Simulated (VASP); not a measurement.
Set up this calculation in VASP 6.6.1, as the native input.

| Property | Result |
| --- | --- |
| Task | single point |
| Functional | PBE |
| Potentials or basis | VASP PAW PBE potentials, release 64 (Ag, Ca_sv, Ir) |
| Cutoff | 520 eV |
| k mesh | 4 × 3 × 4 |
| Occupations | methfessel-paxton, width 0.15 eV |
| Spin | no spin polarisation |
| Dipole correction | no |
| Further INCAR settings | ALGO = Fast; EDIFF = 1e-06; NBANDS = 28 |

The structure of CaAg2Ir (a cell with a defect) lies in POSCAR:

```
CaAg2Ir
1.0
    3.8104490000      0.0436940000      0.0003300000
    1.8437530000     -5.2195560000      0.0093060000
   -0.0003760000      0.0074050000     -4.2655130000
Ag Ca Ir
2 1 1
Direct
    0.4079415841      0.1521717747      0.0073598958
    0.5688487421      0.8442571622      0.5100958260
    0.1680772664      0.6670556215     -0.0009178063
    0.8284239857      0.3255399203      0.4988098394
```

The cell was built by a generator and needn't be a form met in nature.

One way to write it, as run:

INCAR

```
  PREC = Accurate
  ENCUT = 520
  EDIFF = 1E-6
  ISMEAR = 1
  SIGMA = 0.15
  LREAL = F
  LASPH = T
  NELM = 100
  ALGO = Fast
  ISIF = 2
  LWAVE = F
  LCHARG = T
  GGA = PE
  LELF = T
  LVHAR = T
  NBANDS = 28
```

KPOINTS

```
regular mesh
0
Gamma
  4 3 4
```

Potentials or basis: VASP PAW PBE potentials, release 64 (Ag, Ca_sv, Ir).

Command:

```sh
$ cat potpaw_PBE.64/Ag/POTCAR potpaw_PBE.64/Ca_sv/POTCAR potpaw_PBE.64/Ir/POTCAR > POTCAR
$ mpirun -np 1 vasp_std > vasp.out
```

Results of the run:

```
Pressure               : -2.7 GPa
Largest force          : 0.536 eV/Å
Band gap on the k mesh : none (metal or under the smearing width)
```

Caveat: the k mesh is coarse (spacing up to 0.44 Å⁻¹), so the values aren't converged.

It took 54 s on 1 thread of AMD EPYC 9R45 (Zen 5) (shared host), peak memory 0.2 GiB.
